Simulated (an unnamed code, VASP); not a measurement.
## Te2W: VASP beside the unnamed code

One calculation is typed for both programs; each brings its own data sets. How far apart do they land? The cell is taken from a series of runs on this material, whose earlier steps may have relaxed, scaled, displaced or heated it; both programs get it as it stands.

Calculated with the unnamed code; plane waves, with VASP 6.6.1 beside it; LDA.

### Step 1. Set-up

The cell holds 3 atoms: 1 W and 2 Te. Its edges and angles: a = 3.346 Å, b = 3.397 Å, c = 30.424 Å, α = 90.0°, β = 90.0°, γ = 119.5°. Vacuum lies along c.

As a file:

```xyz
3
Lattice="3.3461 0.0000 0.0000 -1.6730 2.9569 0.0000 0.0000 0.0000 30.4240" Properties=species:S:1:pos:R:3
W     0.0000    0.0000   10.0000
Te    0.0000    1.9577   11.8733
Te    1.6730    0.9992    8.1267
```

### Step 2. VASP: zone-centre phonons, LDA

Second derivatives magnify differences that forces hide, and they need a tight electronic threshold.

Lines of VASP's logs that name or quote its potential files are left out.

Contents of INCAR:

```
SYSTEM = Te2W
PREC = Accurate
ENCUT = 600
EDIFF = 1E-08
NELM = 120
ISMEAR = 1
SIGMA = 0.2
LREAL = .FALSE.
ALGO = Normal
GGA = PW92
NBANDS = 15
LASPH = .TRUE.
LORBIT = 11
LWAVE = .FALSE.
LCHARG = .FALSE.
ISIF = 2
IBRION = 8
GGA_COMPAT = .FALSE.
NELMDL = -8
KPAR = 2
```

Contents of POSCAR:

```
Te2W
1.0
    3.3460981392      0.0000000000      0.0000000000
   -1.6730490696      2.9569448899      0.0000000000
    0.0000000000      0.0000000000     30.4240000000
W Te
1 2
Direct
    0.0000000000      0.0000000000      0.3286878780
    0.3310385317      0.6620770635      0.3902598184
    0.6689614682      0.3379229365      0.2671159376
```

Contents of KPOINTS:

```
Automatic mesh
0
Gamma
15 15 1
0 0 0
```

The projector-augmented-wave data sets are W and Te (LDA family, release 64).

Launch:

```bash
$ mpirun -np 2 vasp_std
```

Numbers of over 12 decimals in the logs are rounded to 6 here.

What it wrote:

```text
[banner, memory and clock lines left out]
running    2 mpi-ranks, on    1 nodes
 distrk:  each k-point on    1 cores,    2 groups
 distr:  one band on    1 cores,    1 groups

 POSCAR found type information on POSCAR W Te
 POSCAR found :  2 types and       3 ions
|                                                                             |
|               ----> ADVICE to this user running VASP <----                  |
|                                                                             |
|     You enforced a specific xc type in the INCAR file but a different       |
|     [... a line on the potential file left out ...]
|     I HOPE YOU KNOW WHAT YOU ARE DOING!                                     |
|                                                                             |

 LDA part: xc-table for (Slater(with rela. corr.)+PW92), standard interpolation
 POSCAR, INCAR and KPOINTS ok, starting setup
 FFT: planning ... GRIDC
 FFT: planning ... GRID_SOFT
 FFT: planning ... GRID
 WAVECAR not read
 entering main loop
       N       E                     dE             d eps       ncg     rms          rms(c)
DAV:   1     0.125318174486E+03    0.12532E+03   -0.57407E+03  1920   0.924E+02
DAV:   2    -0.738789902224E+01   -0.13271E+03   -0.12411E+03  3256   0.147E+02
DAV:   3    -0.216555529956E+02   -0.14268E+02   -0.14039E+02  2725   0.583E+01
DAV:   4    -0.220698252871E+02   -0.41427E+00   -0.41241E+00  2534   0.131E+01
DAV:   5    -0.220836542595E+02   -0.13829E-01   -0.13821E-01  3153   0.224E+00
DAV:   6    -0.220837978828E+02   -0.14362E-03   -0.14361E-03  2691   0.193E-01
DAV:   7    -0.220838030634E+02   -0.51805E-05   -0.51807E-05  3164   0.335E-02
DAV:   8    -0.220838031588E+02   -0.95492E-07   -0.95433E-07  2753   0.348E-03    0.206E+01
DAV:   9    -0.215660140518E+02    0.51779E+00   -0.11844E+00  2438   0.611E+00    0.942E+00
DAV:  10    -0.214678459137E+02    0.98168E-01   -0.10439E+00  2417   0.609E+00    0.320E+00
DAV:  11    -0.213719455299E+02    0.95900E-01   -0.23275E-01  2263   0.341E+00    0.102E+00
DAV:  12    -0.213709657127E+02    0.97982E-03   -0.52267E-02  2522   0.130E+00    0.691E-01
DAV:  13    -0.213693658412E+02    0.15999E-02   -0.63711E-03  2459   0.528E-01    0.191E-01
DAV:  14    -0.213694286405E+02   -0.62799E-04   -0.87209E-04  2438   0.189E-01    0.823E-02
[...]
DAV:  23    -0.213704622200E+02   -0.62385E-05   -0.33402E-07  2403   0.194E-03    0.244E-03
DAV:  24    -0.213704655903E+02   -0.33704E-05   -0.96831E-08  2438   0.137E-03    0.935E-04
DAV:  25    -0.213704667373E+02   -0.11470E-05   -0.21388E-08  2113   0.817E-04    0.559E-04
DAV:  26    -0.213704679060E+02   -0.11687E-05   -0.33728E-08  2176   0.825E-04    0.691E-04
DAV:  27    -0.213704683609E+02   -0.45483E-06   -0.56961E-09  1938   0.357E-04    0.396E-04
DAV:  28    -0.213704684504E+02   -0.89565E-07   -0.28316E-11  1996   0.181E-04    0.208E-04
DAV:  29    -0.213704685119E+02   -0.61484E-07   -0.14495E-09  1646   0.246E-04    0.908E-05
DAV:  30    -0.213704685171E+02   -0.51953E-08    0.58034E-10  1744   0.127E-04
   1 F= -.21370469E+02 E0= -.21372563E+02  d E =0.628356E-02
 Linear response reoptimize wavefunctions to high precision
DAV:   1    -0.213704685350E+02   -0.17894E-07    0.62222E-10  1642   0.494E-05
DAV:   2    -0.213704685350E+02   -0.10914E-10    0.79271E-10  1828   0.195E-05
 Linear response DOF=           6
 Linear response progress:
  Degree of freedom:   1/  6
       N       E                     dE             d eps       ncg     rms          rms(c)
RMM:   1    -0.119170200051E+00   -0.11917E+00   -0.95639E-02  3162   0.173E+00
RMM:   2    -0.117189252638E+00    0.19809E-02   -0.24095E-03  2946   0.254E-01    0.105E-01
RMM:   3    -0.116888996061E+00    0.30026E-03   -0.17264E-04  3098   0.711E-02    0.600E-02
RMM:   4    -0.116824747383E+00    0.64249E-04   -0.19357E-04  3004   0.791E-02    0.844E-03
RMM:   5    -0.116852362728E+00   -0.27615E-04   -0.23279E-06  3360   0.101E-02    0.289E-03
RMM:   6    -0.116860166088E+00   -0.78034E-05   -0.18948E-07  3362   0.248E-03    0.853E-04
RMM:   7    -0.116859686449E+00    0.47964E-06   -0.17811E-08  3394   0.835E-04    0.467E-04
RMM:   8    -0.116857819124E+00    0.18673E-05   -0.64381E-09  3430   0.326E-04    0.111E-04
RMM:   9    -0.116857549102E+00    0.27002E-06   -0.15865E-09  3557   0.914E-05    0.384E-05
RMM:  10    -0.116857624564E+00   -0.75463E-07    0.28265E-09  3437   0.339E-05    0.711E-06
RMM:  11    -0.116857645650E+00   -0.21086E-07   -0.64561E-09  3684   0.100E-05    0.230E-06
RMM:  12    -0.116857647286E+00   -0.16354E-08    0.67429E-10  3244   0.408E-06    0.157E-06
 first order change of Fermi-energy   0.34915E-03
 force on displaced ion       1 direction 1 :  -9.749   0.000   0.000
 Linear response progress:
  Degree of freedom:   2/  6
       N       E                     dE             d eps       ncg     rms          rms(c)
RMM:   1    -0.118927164376E+00   -0.11893E+00   -0.96196E-02  3178   0.173E+00
RMM:   2    -0.116830173641E+00    0.20970E-02   -0.24558E-03  2942   0.255E-01    0.104E-01
RMM:   3    -0.116568043306E+00    0.26213E-03   -0.15585E-04  3084   0.681E-02    0.591E-02
RMM:   4    -0.116528731324E+00    0.39312E-04   -0.17167E-04  3017   0.749E-02    0.815E-03
RMM:   5    -0.116551480575E+00   -0.22749E-04   -0.21588E-06  3349   0.100E-02    0.334E-03
[...]
RMM:   8    -0.116557456611E+00    0.14557E-05   -0.30585E-09  3517   0.331E-04    0.164E-04
RMM:   9    -0.116557011544E+00    0.44507E-06    0.37165E-10  3489   0.106E-04    0.538E-05
RMM:  10    -0.116557016233E+00   -0.46892E-08    0.43155E-09  3549   0.277E-05    0.321E-05
 first order change of Fermi-energy   0.18906E-02
 force on displaced ion       1 direction 2 :   0.000  -9.366   0.205
 Linear response progress:
  Degree of freedom:   3/  6
       N       E                     dE             d eps       ncg     rms          rms(c)
RMM:   1    -0.164776116728E+00   -0.16478E+00   -0.13295E-01  3532   0.189E+00
RMM:   2    -0.155438229671E+00    0.93379E-02   -0.52366E-03  2962   0.406E-01    0.179E-01
RMM:   3    -0.155101401272E+00    0.33683E-03   -0.46042E-04  3232   0.112E-01    0.982E-02
RMM:   4    -0.155177301274E+00   -0.75900E-04   -0.21252E-04  3188   0.771E-02    0.334E-02
RMM:   5    -0.155246784515E+00   -0.69483E-04   -0.38564E-05  3272   0.289E-02    0.156E-02
RMM:   6    -0.155310028462E+00   -0.63244E-04   -0.31834E-06  3267   0.118E-02    0.387E-03
RMM:   7    -0.155305935538E+00    0.40929E-05   -0.19484E-07  3378   0.302E-03    0.969E-04
RMM:   8    -0.155306261232E+00   -0.32569E-06    0.24301E-08  3436   0.796E-04    0.431E-04
RMM:   9    -0.155306057820E+00    0.20341E-06   -0.30619E-08  3398   0.394E-04    0.177E-04
RMM:  10    -0.155305796807E+00    0.26101E-06   -0.14295E-08  3457   0.206E-04    0.624E-05
RMM:  11    -0.155305901622E+00   -0.10482E-06    0.14075E-08  3523   0.944E-05    0.291E-05
RMM:  12    -0.155305960160E+00   -0.58537E-07    0.35336E-08  3489   0.101E-04    0.178E-05
RMM:  13    -0.155305965492E+00   -0.53326E-08    0.21848E-08  3584   0.625E-05    0.718E-06
 first order change of Fermi-energy  -0.14126E-02
 force on displaced ion       1 direction 3 :   0.000   0.205 -18.446
 Linear response progress:
  Degree of freedom:   4/  6
       N       E                     dE             d eps       ncg     rms          rms(c)
RMM:   1    -0.367380116184E-01   -0.36738E-01    0.11065E-02  7999   0.102E+00
RMM:   2    -0.361152527552E-01    0.62276E-03   -0.13584E-03  5622   0.246E-01    0.667E-02
RMM:   3    -0.361187036826E-01   -0.34509E-05   -0.72101E-05  5651   0.527E-02    0.385E-02
RMM:   4    -0.361208620261E-01   -0.21583E-05   -0.12685E-05  5762   0.203E-02    0.131E-02
RMM:   5    -0.361212667321E-01   -0.40471E-06   -0.15084E-06  6006   0.670E-03    0.230E-03
RMM:   6    -0.361127309215E-01    0.85358E-05   -0.28918E-07  5847   0.302E-03    0.509E-04
RMM:   7    -0.361125536265E-01    0.17730E-06    0.18484E-08  6248   0.559E-04    0.451E-04
RMM:   8    -0.361124311583E-01    0.12247E-06   -0.28416E-08  6138   0.195E-04    0.193E-04
RMM:   9    -0.361123469741E-01    0.84184E-07   -0.32212E-10  6124   0.804E-05    0.300E-05
RMM:  10    -0.361123235196E-01    0.23454E-07    0.32191E-09  6385   0.220E-05    0.117E-05
RMM:  11    -0.361123133271E-01    0.10192E-07   -0.63294E-09  6237   0.734E-06    0.402E-06
RMM:  12    -0.361123088235E-01    0.45037E-08   -0.50716E-09  5790   0.354E-06    0.675E-07
 first order change of Fermi-energy  -0.50167E-03
 force on displaced ion       2 direction 1 :  -5.758   0.002   0.001
 Linear response progress:
  Degree of freedom:   5/  6
       N       E                     dE             d eps       ncg     rms          rms(c)
RMM:   1    -0.374340058329E-01   -0.37434E-01    0.12401E-02  4519   0.103E+00
RMM:   2    -0.367574880122E-01    0.67652E-03   -0.13838E-03  3157   0.249E-01    0.684E-02
RMM:   3    -0.367603834458E-01   -0.28954E-05   -0.75916E-05  3172   0.544E-02    0.397E-02
RMM:   4    -0.367635538558E-01   -0.31704E-05   -0.12373E-05  3257   0.214E-02    0.133E-02
RMM:   5    -0.367643334729E-01   -0.77962E-06   -0.19677E-06  3395   0.761E-03    0.326E-03
RMM:   6    -0.367602693883E-01    0.40641E-05   -0.10500E-07  3325   0.338E-03    0.166E-03
RMM:   7    -0.367551793308E-01    0.50901E-05   -0.19439E-07  3369   0.156E-03    0.455E-04
RMM:   8    -0.367549180935E-01    0.26124E-06   -0.19203E-08  3572   0.305E-04    0.322E-04
RMM:   9    -0.367548184887E-01    0.99605E-07    0.18036E-09  3508   0.105E-04    0.482E-05
RMM:  10    -0.367547751681E-01    0.43321E-07    0.83934E-09  3643   0.269E-05    0.143E-05
RMM:  11    -0.367547569262E-01    0.18242E-07   -0.65747E-09  3512   0.100E-05    0.547E-06
RMM:  12    -0.367547485972E-01    0.83290E-08   -0.44079E-09  3399   0.497E-06    0.148E-06
 first order change of Fermi-energy   0.19068E-01
 force on displaced ion       2 direction 2 :  -0.000  -5.622   0.107
 Linear response progress:
  Degree of freedom:   6/  6
       N       E                     dE             d eps       ncg     rms          rms(c)
RMM:   1    -0.932440680381E-01   -0.93244E-01    0.58001E-02  4582   0.120E+00
RMM:   2    -0.922099855465E-01    0.10341E-02   -0.30345E-03  3090   0.337E-01    0.212E-01
RMM:   3    -0.920259265537E-01    0.18406E-03   -0.72178E-04  3172   0.143E-01    0.181E-01
RMM:   4    -0.919967217523E-01    0.29205E-04   -0.28845E-04  3186   0.740E-02    0.839E-02
RMM:   5    -0.919562668478E-01    0.40455E-04   -0.93951E-05  3225   0.515E-02    0.163E-02
RMM:   6    -0.919508542401E-01    0.54126E-05   -0.48039E-06  3415   0.114E-02    0.762E-03
RMM:   7    -0.919469691202E-01    0.38851E-05   -0.18087E-06  3271   0.634E-03    0.313E-03
RMM:   8    -0.919480914175E-01   -0.11223E-05   -0.36198E-07  3429   0.150E-03    0.202E-03
RMM:   9    -0.919500084318E-01   -0.19170E-05   -0.28262E-08  3350   0.960E-04    0.807E-04
RMM:  10    -0.919517179650E-01   -0.17095E-05   -0.15472E-07  3401   0.440E-04    0.284E-04
RMM:  11    -0.919535585199E-01   -0.18406E-05   -0.41017E-07  3347   0.426E-04    0.139E-04
RMM:  12    -0.919542611870E-01   -0.70267E-06   -0.71703E-07  3588   0.214E-04    0.671E-05
RMM:  13    -0.919557389826E-01   -0.14778E-05   -0.47890E-07  3585   0.373E-04    0.791E-05
RMM:  14    -0.919557448685E-01   -0.58859E-08   -0.59050E-07  3725   0.164E-04    0.466E-05
RMM:  15    -0.919558166044E-01   -0.71736E-07   -0.10266E-07  3716   0.928E-05    0.379E-05
RMM:  16    -0.919558617289E-01   -0.45125E-07   -0.20288E-07  3654   0.708E-05    0.116E-05
RMM:  17    -0.919558764611E-01   -0.14732E-07   -0.34114E-08  3601   0.175E-05    0.115E-05
RMM:  18    -0.919558862197E-01   -0.97586E-08   -0.13552E-08  3726   0.311E-05    0.417E-06
 first order change of Fermi-energy  -0.34989E+00
 force on displaced ion       2 direction 3 :  -0.000   0.105 -11.701
 Linear response finished
```

OUTCAR, selected parts (step 2):

```text
ion  position               nearest neighbor table
   1  0.000  0.000  0.329-   3 2.70   2 2.70   3 2.70   2 2.70   3 2.71   2 2.71
   2  0.331  0.662  0.390-   1 2.70   1 2.70   1 2.71
   3  0.669  0.338  0.267-   1 2.70   1 2.70   1 2.71

  LATTYP: Found a base centered orthorhombic cell.
 ALAT       =     3.3460981392
 B/A-ratio  =     1.7673987832
 C/A-ratio  =     9.0923812555

 Subroutine GETGRP returns: Found  4 space group operations
 (whereof  2 operations were pure point group operations)

The static configuration has the point symmetry C_1h.
 The point group associated with its full space group is C_2h.

 Found     64 irreducible k-points:

   k-points           NKPTS =     64   k-points in BZ     NKDIM =     64   number of bands    NBANDS=     15

   dimension x,y,z NGX =    28 NGY =   28 NGZ =  250
   dimension x,y,z NGXF=    56 NGYF=   56 NGZF=  500

   ENCUT  =  600.0 eV  44.10 Ry    6.64 a.u.   6.68  6.79 60.76*2*pi/ulx,y,z

   NELECT =      18.0000    total number of electrons

 k-points in reciprocal lattice and weights: Automatic mesh
   0.00000000  0.00000000  0.00000000       0.004
   0.06666667  0.00000000  0.00000000       0.018
   0.13333333  0.00000000  0.00000000       0.018
   0.20000000 -0.00000000  0.00000000       0.018
   0.26666667  0.00000000  0.00000000       0.018
   0.33333333 -0.00000000  0.00000000       0.018
   0.40000000  0.00000000  0.00000000       0.018
   0.46666667 -0.00000000  0.00000000       0.018
   0.00000000  0.06666667  0.00000000       0.009
[...]
0.00000000  0.46666667  0.00000000       0.009
   0.06666667  0.46666667  0.00000000       0.009

 average (electrostatic) potential at core
       1 -47.6753       2 -96.9354       3 -96.9354

  Total        1.3747332     -0.1709771     -0.0853866      0.0000000      0.0056394      0.0000000
  in kB        7.3169618     -0.9100184     -0.4544668      0.0000000      0.0300152      0.0000000
  external PRESSURE =       1.9841589 kB  Pullay stress =       0.0000000 kB

  energy-cutoff  :      600.00
  volume of cell :      301.02
      direct lattice vectors                 reciprocal lattice vectors
     3.346098139  0.000000000  0.000000000     0.298855550  0.169093446  0.000000000
    -1.673049070  2.956944890  0.000000000     0.000000000  0.338186891  0.000000000
     0.000000000  0.000000000 30.424000000     0.000000000  0.000000000  0.032868788

 POSITION                                       TOTAL-FORCE (eV/Angst)
 -----------------------------------------------------------------------------------
      0.00000      0.00000     10.00000         0.000000      0.000000      0.000000
     -0.00000      1.95773     11.87326         0.000000      0.001559     -0.021394
      1.67305      0.99922      8.12674        -0.000000     -0.001559      0.021394
 -----------------------------------------------------------------------------------
    total drift:                                0.000000     -0.000000      0.000003

 Eigenvectors and eigenvalues of the dynamical matrix
 ----------------------------------------------------

   1 f  =    6.496405 THz    40.818118 2PiTHz  216.696752 cm-1    26.866961 meV
             X         Y         Z           dx          dy          dz
      0.000000  0.000000 10.000000    -0.000000    0.017404   -0.762137
     -0.000000  1.957725 11.873265     0.000000   -0.010672    0.457502
      1.673049  0.999220  8.126735     0.000000   -0.010672    0.457502

   2 f  =    5.210956 THz    32.741405 2PiTHz  173.818798 cm-1    21.550775 meV
             X         Y         Z           dx          dy          dz
      0.000000  0.000000 10.000000    -0.000000    0.000000    0.000000
     -0.000000  1.957725 11.873265     0.000000   -0.009591    0.707042
      1.673049  0.999220  8.126735     0.000000    0.009591   -0.707042

   3 f  =    4.722126 THz    29.669995 2PiTHz  157.513183 cm-1    19.529137 meV
             X         Y         Z           dx          dy          dz
      0.000000  0.000000 10.000000    -0.762366   -0.000000   -0.000000
     -0.000000  1.957725 11.873265     0.457602    0.000000    0.000000
      1.673049  0.999220  8.126735     0.457602    0.000000    0.000000

   4 f  =    4.626624 THz    29.069938 2PiTHz  154.327575 cm-1    19.134172 meV
             X         Y         Z           dx          dy          dz
      0.000000  0.000000 10.000000     0.000000   -0.762252   -0.017644
     -0.000000  1.957725 11.873265    -0.000000    0.457407    0.010472
      1.673049  0.999220  8.126735    -0.000000    0.457407    0.010472

   5 f  =    3.566326 THz    22.407887 2PiTHz  118.959830 cm-1    14.749132 meV
             X         Y         Z           dx          dy          dz
      0.000000  0.000000 10.000000    -0.000000   -0.000000    0.000000
     -0.000000  1.957725 11.873265     0.707107    0.000000    0.000000
      1.673049  0.999220  8.126735    -0.707107   -0.000000   -0.000000

   6 f  =    3.545014 THz    22.273979 2PiTHz  118.248932 cm-1    14.660992 meV
             X         Y         Z           dx          dy          dz
      0.000000  0.000000 10.000000     0.000000   -0.000000   -0.000000
     -0.000000  1.957725 11.873265     0.000000   -0.707042   -0.009591
      1.673049  0.999220  8.126735    -0.000000    0.707042    0.009591

   7 f/i=    0.000255 THz     0.001604 2PiTHz    0.008515 cm-1     0.001056 meV
             X         Y         Z           dx          dy          dz
      0.000000  0.000000 10.000000     0.647146   -0.000000   -0.000000
     -0.000000  1.957725 11.873265     0.539074   -0.000000   -0.000000
      1.673049  0.999220  8.126735     0.539074   -0.000000   -0.000000

   8 f/i=    0.000682 THz     0.004282 2PiTHz    0.022735 cm-1     0.002819 meV
             X         Y         Z           dx          dy          dz
      0.000000  0.000000 10.000000    -0.000000   -0.211086   -0.611676
     -0.000000  1.957725 11.873265    -0.000000   -0.176015   -0.509575
      1.673049  0.999220  8.126735    -0.000000   -0.176015   -0.509575

   9 f/i=    0.001710 THz     0.010745 2PiTHz    0.057046 cm-1     0.007073 meV
             X         Y         Z           dx          dy          dz
      0.000000  0.000000 10.000000     0.000000    0.611647   -0.211398
     -0.000000  1.957725 11.873265     0.000000    0.509592   -0.175827
      1.673049  0.999220  8.126735     0.000000    0.509592   -0.175827

 ELASTIC MODULI CONTR FROM IONIC RELAXATION (kBar)
 Direction    XX          YY          ZZ          XY          YZ          ZX
 --------------------------------------------------------------------------------
 XX        -119.7549    -66.1350   -219.3055      0.0000     82.2271     -0.0000
 YY         -66.1350   -125.0058   -227.3896     -0.0000    -76.8686      0.0000
 ZZ        -219.3055   -227.3896   -529.2625      0.0000      3.7108     -0.0000
 XY           0.0000     -0.0000      0.0000    -27.7538     -0.0000     76.1183
 YZ          82.2271    -76.8686      3.7108     -0.0000   -225.4429      0.0000
 ZX          -0.0000      0.0000     -0.0000     76.1183      0.0000   -208.7641
 --------------------------------------------------------------------------------
```

This run has no spin polarisation, so a moment on W, if there is one, isn't seen. The data set W keeps the semicore shell frozen, which is cheaper and a little less accurate.

(Continued in part 2 of 2.)

[Lines on the potential files, build, host, timing and source positions are cut from VASP's logs without a mark.]

[Logs are printed without paths, hosts, clocks, repeated set-up lines and the standing remarks that a program may print on its own settings, such as how far it seeks lower states.]

[Hosts, paths, dates, database ids (printed as entryN), source tags and the programs' standing remarks are cut or masked in the printed files.]

[VASP runs that did not converge can be left out without a line of their own.]
